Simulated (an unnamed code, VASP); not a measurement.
# Cross-check of AlN between VASP and the unnamed code

One calculation is typed for both programs; each brings its own data sets. How far apart do they land? The cell is taken from a series of runs on this material, whose earlier steps may have relaxed, scaled, displaced or heated it; both programs get it as it stands.

Main program and level: unnamed code; plane waves, with VASP 6.6.1 beside it; HSE06.

## (1) Set-up

It takes space group Fm-3m (No. 225, cubic). The conventional cell has a = 3.990 Å, b = 3.990 Å, c = 3.990 Å, α = 90.00°, β = 90.00°, γ = 90.00°. Al has 6 N at 1.99 Å nearest. Nearest to N lie 6 Al at 1.99 Å. Farther neighbours and most contacts between anions are not listed.

## (2) the unnamed code: single point, HSE06

The unnamed code runs on its PAW soft_1 files.

With cell and atoms fixed, the geometry can't cause a difference; cores, projectors, grids and the points listed under the comparison can.

input.yaml

```yaml
crystal:
  lattice:
    - [0.0, 1.994924082, 1.994924082]
    - [1.994924082, 0.0, 1.994924082]
    - [1.994924082, 1.994924082, 0.0]
  atoms:
    - { symbol: Al, position: [0.0, 0.0, 0.0] }
    - { symbol: "N", position: [0.5, 0.5, 0.5] }
kpoints:
  mp_grid: { grid: [8, 8, 8] }
scf:
  occupations: { method: fermi_dirac, width: 0.02 }
hamiltonian:
  xc: hse06
  pseudopotentials: { kind: paw, paw: { folder: soft_1 } }
basis:
  ecutwfc: 600
output:
  forces: true
  stress: true
```

The run is started by

```bash
$ dft run input.yaml --threads 8 --pin off --max-ram 18432MiB --backend cpu --events-out ev --progress --plain --runs-dir out
```

Numbers of over 12 decimals in the logs are rounded to 6 here.

Output:

```text
Warning: output.stress: scf.convergence.dr2_threshold = 1e-7 eV (the SCF's general default) is looser than the 2e-10 eV advised for a printed stress (1e-10 eV for each atom of the cell: 2). What an SCF threshold leaves in a stress goes as its square root, and in the free energy as the threshold itself, and one threshold admits the most on a small cell: [figures from the program's tests cut] Set scf.convergence.dr2_threshold to 2e-10 eV or tighter. The threshold is an SCF's pass mark: one that does not reach it within its budget of iterations ends unconverged, or closes short of it on a stop that the run arms, and scf.convergence.dr2_threshold's page says what that costs each kind of run
Warning: output.stress: scf.exx.energy_threshold = 1e-6 eV is looser than the 2e-8 eV advised for a stress under a hybrid functional (1e-8 eV for each atom of the cell: 2). Every SCF of the exchange loop can meet its threshold on dr2 while the loop round them stops early: no threshold on dr2 bounds what that leaves in the stress. Set scf.exx.energy_threshold to 2e-8 eV or tighter. The threshold is the loop's pass mark: a loop that does not reach it within its budget of cycles ends unconverged, and scf.exx.energy_threshold's page has the law
Engine: dft, aarch64-unknown-linux-gnu
Pseudopotentials: kind: paw
Pseudopotential: Al, paw, valence charge 3, recommended cutoff 420 eV (normal), soft_1/Al.paw
Pseudopotential: N, paw, valence charge 5, recommended cutoff 420 eV (normal), soft_1/N.paw
Functional definition: HSE06
  parameter a = 0.25
  parameter omega = 0.11/bohr
  exchange = pbe_x - a*pbe_x_sr(omega) + a*exact_x_sr(omega)
  correlation = pbe_c
Crystal: 2 atoms, lattice volume = 15.878 Å³
Basis set: ecut = 600 eV, 531 PW (Γ), exchange–correlation on 48×48×48 points (8 copies of the dense FFT grid, shifted against one another)
Bands: 8, of which v1, the nominal top of the filled ones, is band 4 counted from 1 (3 counted from 0)
Symmetry: 48 space group operations
Space group: Fm-3m (ITA 225), of the structure as read, at distance tolerance 2.5e-5 Å
k-points: 29 of 512
Non-local potential: Al, projectors of the file, l = 0: 2, l = 1: 2, l = 2: 1
Non-local potential: N, projectors of the file, l = 0: 2, l = 1: 2, l = 2: 1
PAW form: soft (Blöchl's): semilocal exchange-correlation on the pseudo side does not see the compensation charge
PAW frozen core: Al, regenerated for the run's functional, and the local potential with it (the file was generated under x = pbe(κ = 0.804, μ = 0.219515), c = pbe(β = 0.066725))
PAW frozen core: N, regenerated for the run's functional, and the local potential with it (the file was generated under x = pbe(κ = 0.804, μ = 0.219515), c = pbe(β = 0.066725))
PAW one-centre angular grid: Al, 110 points (default); XC on 64 Gauss nodes
PAW one-centre angular grid: N, 110 points (default); XC on 64 Gauss nodes
Initial density: superposition of atomic densities (chi_scale 0.1, normalization cell, long waves kept (reshape's long-wave potential 0.00 eV rms))
Initial wavefunctions: pseudopotential atomic-orbital guess
Functional: x = pbe(κ = 0.804, μ = 0.219515), c = pbe(β = 0.066725), warm-up for x = pbe(κ = 0.804, μ = 0.219515) + 0.25 (exact − pbe) at short range (hse, ω = 0.207870 Å⁻¹), c = pbe(β = 0.066725); HSE06 as pw.x's `hse` composes it (authors' and Libxc's form: `xc: wpbeh`)
SCF iter   1: F=—  HF=-924.971273 eV  |F-HF|=—  |Δ(HF+E_count)|=         —  Δρ=1.40e-1  dr2=3.42e0  ethr=1.00e-1  ⟨swp⟩=4.5  Hψ=793  notcnv=0
preconditioner: auto → none  [insulator: Δε(μ)=7.078 eV  Ē_g=18.176 eV  σ=0.020 eV  W_gap=1.00  n_scr=0 (ndim 8)  ℏωp=26.4 eV  f_vac=0.000  D(μ)=0.00/eV (n_scr^D=0)]
iter 2 solved again at ethr=3.87e-3 eV; its pass at ethr=4.28e-2 eV (dr2=3.10e-1 eV) is discarded
SCF iter   2: F=—  HF=-923.972930 eV  |F-HF|=—  |Δ(HF+E_count)|=   9.98e-1  Δρ=6.28e-2  dr2=3.10e-1  ethr=3.87e-3  ⟨swp⟩=2.1  Hψ=1043  notcnv=0  defer=3
SCF iter   3: F=—  HF=-923.878242 eV  |F-HF|=—  |Δ(HF+E_count)|=   9.47e-2  Δρ=2.22e-2  dr2=3.47e-2  ethr=3.87e-3  ⟨swp⟩=2.9  Hψ=507  notcnv=0
SCF iter   4: F=-923.870326 eV  HF=-923.870810 eV  |F-HF|=4.84e-4  |Δ(HF+E_count)|=   7.43e-3  Δρ=2.15e-3  dr2=5.96e-4  ethr=4.34e-4  ⟨swp⟩=2.7  Hψ=489  notcnv=0  defer=1
SCF 1 stopped early in 4 iterations: F = -923.870326 eV  dr2 = 5.96e-4
  greatest PAW one-centre occupation: 0.789 electrons in one spin orbital (limit 2), on the N atom at site 1 (counted from 0), in its partial waves of l = 0
Initial density: handed on by an earlier stage of this run
Initial wavefunctions: those handed on with the density
Functional: x = pbe(κ = 0.804, μ = 0.219515) + 0.25 (exact − pbe) at short range (hse, ω = 0.207870 Å⁻¹), c = pbe(β = 0.066725); HSE06 as pw.x's `hse` composes it (authors' and Libxc's form: `xc: wpbeh`)
Exchange kernel: α = 0.2500, screened, ω = 0.2079 Å⁻¹, Wigner–Seitz truncation, v(0) = 1046.2340 eV·Å³, q-mesh 8×8×8, nearest image of the exchange supercell L = 22.57 Å, pair-density grid 15×15×15, without the augmentation charges, whose exchange is taken in its separable form by FFT convolution over the k-point mesh (sized by the pseudopotential files, 20×20×20 at the most), smooth part of the exact exchange by density-matrix convolution
Frozen-core exchange: fock
SCF iter   1: F=—  HF=-924.418531 eV  |F-HF|=—  |Δ(HF+E_count)|=         —  Δρ=6.12e-3  dr2=3.87e-3  ethr=7.45e-5  ⟨swp⟩=4.8  Hψ=909  notcnv=0
preconditioner: auto → none  [insulator: Δε(μ)=6.479 eV  Ē_g=19.663 eV  σ=0.020 eV  W_gap=1.00  n_scr=0 (ndim 8)  ℏωp=26.4 eV  f_vac=0.000  D(μ)=0.00/eV (n_scr^D=0)]
SCF iter   2: F=—  HF=-924.416874 eV  |F-HF|=—  |Δ(HF+E_count)|=   1.66e-3  Δρ=9.81e-4  dr2=2.58e-4  ethr=4.40e-5  ⟨swp⟩=2.0  Hψ=465  notcnv=0
SCF iter   3: F=—  HF=-924.418889 eV  |F-HF|=—  |Δ(HF+E_count)|=   2.02e-3  Δρ=1.10e-3  dr2=7.56e-5  ethr=1.05e-6  ⟨swp⟩=4.0  Hψ=705  notcnv=0
SCF iter   4: F=-924.418861 eV  HF=-924.418862 eV  |F-HF|=1.03e-6  |Δ(HF+E_count)|=   2.73e-5  Δρ=1.19e-4  dr2=2.24e-6  ethr=8.98e-7  ⟨swp⟩=2.1  Hψ=352  notcnv=0
SCF 2 stopped early in 4 iterations: F = -924.418861 eV  dr2 = 2.24e-6
  greatest PAW one-centre occupation: 0.790 electrons in one spin orbital (limit 2), on the N atom at site 1 (counted from 0), in its partial waves of l = 0
hybrid outer 1: dexx = +2.336e-3 eV, tail = 6.66e-6 eV
Exchange kernel: α = 0.2500, screened, ω = 0.2079 Å⁻¹, Wigner–Seitz truncation, v(0) = 1046.2340 eV·Å³, q-mesh 8×8×8, nearest image of the exchange supercell L = 22.57 Å, pair-density grid 15×15×15, without the augmentation charges, whose exchange is taken in its separable form by FFT convolution over the k-point mesh (sized by the pseudopotential files, 20×20×20 at the most), smooth part of the exact exchange by density-matrix convolution
Frozen-core exchange: fock
SCF iter   1: F=—  HF=-924.418860 eV  |F-HF|=—  |Δ(HF+E_count)|=         —  Δρ=3.46e-5  dr2=8.02e-8  ethr=4.17e-7  ⟨swp⟩=3.6  Hψ=579  notcnv=0
preconditioner: auto → none  [insulator: Δε(μ)=6.467 eV  Ē_g=19.652 eV  σ=0.020 eV  W_gap=1.00  n_scr=0 (ndim 8)  ℏωp=26.4 eV  f_vac=0.000  D(μ)=0.00/eV (n_scr^D=0)]
SCF iter   2: F=—  HF=-924.418860 eV  |F-HF|=—  |Δ(HF+E_count)|=   4.29e-8  Δρ=9.20e-6  dr2=1.66e-8  ethr=8.40e-10  ⟨swp⟩=3.8  Hψ=493  notcnv=0
SCF iter   3: F=-924.418860 eV  HF=-924.418860 eV  |F-HF|=6.56e-9  |Δ(HF+E_count)|=   7.67e-8  Δρ=7.19e-6  dr2=8.44e-9  ethr=5.97e-11  ⟨swp⟩=3.3  Hψ=536  notcnv=0  defer=1
SCF 3 converged in 3 iterations: F = -924.418860 eV  dr2 = 8.44e-9
  Residual-converged pass: ⟨swp⟩=2.5  Hψ=362  notcnv=0  max |occ|·‖R‖ = 2.3e-6 eV (tolerance 2.4e-6 eV)  dr2=8.43e-9  dr2_onsite=2.50e-10  max |Δocc| = 0.0e0
hybrid outer 2: dexx = +8.914e-8 eV, tail = 1.76e-8 eV, Δε = 1.62e-3 eV (about 1.17e-4 eV left of the loop's levels)
hybrid SCF converged: 2 outer / 7 inner (+4 warm-up), last move |dexx| = 8.91e-8 eV, tail = 1.76e-8 eV
Stability not checked: this state was not tested for a lower state beside it, because the functional holds exact exchange (a hybrid, or Hartree-Fock), whose exchange loop this test does not read (fock_operator; see scf.lower_state_search)
Free energy (F): -924.418860 eV
Frozen-core exchange: fock
Harris-Foulkes:  -924.418860 eV  (|F-HF|=6.56e-9)
Internal energy: -924.418860 eV  (E = F + TS)
E sigma→0 (E₀):  -924.418860 eV
Fermi energy:    14.160804 eV
--- Per-component energies (eV) ---
  E_band       = 30.514924
  E_kinetic    = 162.716991
  E_local      = -151.151398  (includes V_loc(G=0)·N_el)
  E_nonlocal   = 42.643110
  E_hartree    = 60.998859
  E_xc         = -81.970552
  E_vxc        = -88.292181  (∫ρ·V_xc dr)
  E_exx        = -18.387013  (= α·E_x^exact, valence–valence)
  E_paw        = -598.907453  (= ΣΔE_a)
  E_vpaw       = -20.624039  (= ΣTr[D̂ρ^β])
  E_aug_tail   = 0.000022  (compensation charges beyond the density's cutoff)
  E_ewald      = -340.294431
  E_core_change = -0.066995  (= ΣΔE_core)
  E_smearing   = -0.000000  (= −TS)
  E_closure    = -0.000000  (closes the sum)
  Σ components = -924.418860   (vs F -924.418860, Δ=0.00e0)
--- Forces (eV/Å), atoms counted from 1 ---
  atom   1  Al    -0.00000000     0.00000000     0.00000000
  atom   2  N      0.00000000     0.00000000     0.00000000
  max |Σ_I F_I| component: 6.29e-30 eV/Å
--- Stress (GPa, compression-positive) ---
        8.798334       0.000000       0.000000
        0.000000       8.798334       0.000000
        0.000000       0.000000       8.798334
  P = ⅓ Tr σ = 8.7983 GPa (87.983 kbar)
--- Band table (eV; the first three rows and the last of 29) ---
  k-point 0: bands = ["-8.6264", "10.9311", "10.9311", "10.9311", "18.7719"]
  k-point 1: bands = ["-8.2732", "9.3174", "10.7133", "10.7133", "19.6194"]
  k-point 2: bands = ["-7.2676", "6.1436", "10.2399", "10.2399", "19.6865"]
  k-point 28: bands = ["-3.7404", "4.5343", "4.5343", "6.6463", "21.1457"]
  guard bands above this table: 3 of the run's 8 bands. The solve was not asked for them (output.publish_guard_bands: true or output.eigenvalues: true publishes all)
```

Together with a second run for the bands (not shown), it took 1.9 min on 8 threads of Arm Neoverse V1, shared host.

The run ends at a pressure of 8.80 GPa.

## (3) VASP: single point, HSE06

The same cell, functional, mesh and smearing now go to VASP, with its own data sets.

Lines of VASP's logs that name or quote its potential files are left out.

The run reads the wave functions of an earlier VASP run, which isn't shown here.

INCAR

```
SYSTEM = AlN
PREC = Accurate
ENCUT = 520
EDIFF = 1E-06
NELM = 100
ISMEAR = -1
SIGMA = 0.02
LREAL = .FALSE.
ALGO = Normal
LHFCALC = .TRUE.
AEXX = 0.25
GGA = PE
HFSCREEN = 0.208
LASPH = .TRUE.
NBANDS = 10
PRECFOCK = Fast
LORBIT = 11
LWAVE = .FALSE.
LCHARG = .FALSE.
KPAR = 4
ISIF = 2
```

POSCAR

```
AlN
1.0
    0.0000000000      1.9949240820      1.9949240820
    1.9949240820      0.0000000000      1.9949240820
    1.9949240820      1.9949240820      0.0000000000
Al N
1 1
Direct
    0.0000000000      0.0000000000      0.0000000000
    0.5000000000      0.5000000000      0.5000000000
```

KPOINTS

```
Automatic mesh
0
Gamma
8 8 8
0 0 0
```

Potentials, in the order of the species: Al and N (PBE family, release 64).

The run is started by

```bash
$ mpirun -np 4 vasp_std
```

Output:

```text
[banner, memory and clock lines left out]
running    4 mpi-ranks, on    1 nodes
 distrk:  each k-point on    1 cores,    4 groups
 distr:  one band on    1 cores,    1 groups

 POSCAR found type information on POSCAR AlN
 POSCAR found :  2 types and       2 ions
 LDA part: xc-table for (Slater+PW92), standard interpolation
 found WAVECAR, reading the header
 POSCAR, INCAR and KPOINTS ok, starting setup
 FFT: planning ... GRIDC
 FFT: planning ... GRID_SOFT
 FFT: planning ... GRID
 reading WAVECAR
 the WAVECAR file was read successfully
 initial charge from wavefunction
 entering main loop
       N       E                     dE             d eps       ncg     rms          rms(c)
DAV:   1    -0.171181640493E+02   -0.17118E+02   -0.52525E-01   688   0.471E+00    0.802E+00
DAV:   2    -0.171203860948E+02   -0.22220E-02   -0.49395E-03   652   0.595E-01    0.516E+00
DAV:   3    -0.171198699942E+02    0.51610E-03   -0.11530E-04   664   0.100E-01    0.313E+00
DAV:   4    -0.171196801501E+02    0.18984E-03   -0.39342E-05   732   0.484E-02    0.183E+00
DAV:   5    -0.171196148429E+02    0.65307E-04   -0.14410E-05   734   0.291E-02    0.106E+00
DAV:   6    -0.171195930075E+02    0.21835E-04   -0.47597E-06   740   0.178E-02    0.616E-01
DAV:   7    -0.171195848585E+02    0.81490E-05   -0.17891E-06   628   0.110E-02    0.355E-01
DAV:   8    -0.171195824392E+02    0.24194E-05   -0.54423E-07   296   0.633E-03    0.210E-01
DAV:   9    -0.171195815932E+02    0.84594E-06   -0.25646E-07   300   0.434E-03
   1 F= -.17119582E+02 E0= -.17119582E+02  d E =-.105011E-10
```

From OUTCAR (step 3):

```text
ion  position               nearest neighbor table
   1  0.000  0.000  0.000-   2 1.99   2 1.99   2 1.99   2 1.99   2 1.99   2 1.99
   2  0.500  0.500  0.500-   1 1.99   1 1.99   1 1.99   1 1.99   1 1.99   1 1.99

  LATTYP: Found a face centered cubic cell.
 ALAT       =     3.9898481640

 Subroutine GETGRP returns: Found 48 space group operations
 (whereof 48 operations were pure point group operations)

The static configuration has the point symmetry O_h .

 Found     29 irreducible k-points:

   k-points           NKPTS =     29   k-points in BZ     NKDIM =    512   number of bands    NBANDS=     10

   dimension x,y,z NGX =    24 NGY =   24 NGZ =   24
   dimension x,y,z NGXF=    48 NGYF=   48 NGZF=   48

   ENCUT  =  520.0 eV  38.22 Ry    6.18 a.u.   5.25  5.25  5.25*2*pi/ulx,y,z

   NELECT =       8.0000    total number of electrons

 k-points in reciprocal lattice and weights: Automatic mesh
   0.00000000  0.00000000  0.00000000       0.002
   0.12500000  0.00000000  0.00000000       0.016
   0.25000000  0.00000000  0.00000000       0.016
   0.37500000  0.00000000  0.00000000       0.016
   0.50000000  0.00000000  0.00000000       0.008
   0.12500000  0.12500000  0.00000000       0.012
   0.25000000  0.12500000  0.00000000       0.047
   0.37500000  0.12500000  0.00000000       0.047
   0.50000000  0.12500000  0.00000000       0.047
[...]
-0.37500000  0.50000000  0.12500000       0.023
  -0.25000000  0.50000000  0.25000000       0.012

  exchange ACFDT corr.  =         0.00000000  see jH, gK, PRB 81, 115126

 average (electrostatic) potential at core
       1 -64.6450       2 -51.3666

 E-fermi :  10.0165

 k-point     1 :       0.0000    0.0000    0.0000
  band No.  band energies     occupation
      1      -9.9872      2.00000
      2       9.6172      2.00000
      3       9.6172      2.00000
      4       9.6172      2.00000
      5      17.4550      0.00000
      6      23.5742      0.00000
      7      23.5742      0.00000
      8      23.5742      0.00000
      9      28.8736      0.00000
    ...

 k-point     2 :       0.1250    0.0000    0.0000
  band No.  band energies     occupation
      1      -9.6313      2.00000
      2       8.0012      2.00000
      3       9.4041      2.00000
      4       9.4041      2.00000
      5      18.3061      0.00000
      6      22.4076      0.00000
      7      24.0599      0.00000
      8      24.0599      0.00000
      9      27.7803      0.00000
    ...

 k-point     3 :       0.2500    0.0000    0.0000
  band No.  band energies     occupation
      1      -8.6178      2.00000
      2       4.8202      2.00000
      3       8.9405      2.00000
      4       8.9405      2.00000
      5      18.3826      0.00000
      6      22.9778      0.00000
      7      23.9235      0.00000
      8      23.9235      0.00000
      9      28.0553      0.00000
    ...

  Total        0.9013909      0.9013909      0.9013909     -0.0000000      0.0000000     -0.0000000
  in kB       90.9524987     90.9524987     90.9524987     -0.0000000      0.0000000     -0.0000000
  external PRESSURE =      90.9524987 kB  Pullay stress =       0.0000000 kB

  energy-cutoff  :      520.00
  volume of cell :       15.88
      direct lattice vectors                 reciprocal lattice vectors
     0.000000000  1.994924082  1.994924082    -0.250636104  0.250636104  0.250636104
     1.994924082  0.000000000  1.994924082     0.250636104 -0.250636104  0.250636104
     1.994924082  1.994924082  0.000000000     0.250636104  0.250636104 -0.250636104

 POSITION                                       TOTAL-FORCE (eV/Angst)
 -----------------------------------------------------------------------------------
      0.00000      0.00000      0.00000         0.000000      0.000000      0.000000
      1.99492      1.99492      1.99492         0.000000      0.000000      0.000000
 -----------------------------------------------------------------------------------
    total drift:                                0.000000      0.000000      0.000000

  FREE ENERGIE OF THE ION-ELECTRON SYSTEM (eV)
  ---------------------------------------------------
  free  energy   TOTEN  =       -17.1195815932 eV

  energy  without entropy=      -17.1195815932  energy(sigma->0) =      -17.11958159

 total charge
# of ion       s       p       d       tot
------------------------------------------
    1        0.364   0.437   0.000   0.801
    2        1.223   2.702   0.000   3.924
--------------------------------------------------
tot          1.586   3.139   0.000   4.725

[... 3 further parts left out ...]
```

The run ends at a pressure of 9.10 GPa.

## (4) Comparison

Known differences besides the potentials themselves: exact exchange at q = 0 is treated differently, which shows on coarse meshes; VASP keeps PBE cores, the unnamed code makes them for the functional; the cutoff is 600 eV in the unnamed code and 520 eV in VASP; VASP takes a coarser grid for exact exchange (PRECFOCK = Fast). Total energies have different zeros and are not compared.

Both answers:

```
              quantity  unnamed  VASP  difference
        pressure (GPa)    8.80   9.10       -0.30
gap on the k mesh (eV)   6.468  6.398      +0.070
```

A gap on the mesh is an upper bound, since the band edges may lie between its points.

## (5) What came out

```json
{
  "difference in gap on the k mesh (single point, HSE06)": "0.070 eV"
}
```

In words: The difference in gap on the k mesh is 0.070 eV (single point, HSE06), within the 0.08 eV picked in this series as the mark of a large difference. How closely two codes agree says nothing of how well the functional describes the real material.

[Lines on the potential files, build, host, timing and source positions are cut from VASP's logs without a mark.]

[Logs are printed without paths, hosts, clocks, repeated set-up lines and the standing remarks that a program may print on its own settings, such as how far it seeks lower states.]

[Hosts, paths, dates, database ids (printed as entryN), source tags and the programs' standing remarks are cut or masked in the printed files.]

[VASP runs that did not converge can be left out without a line of their own.]
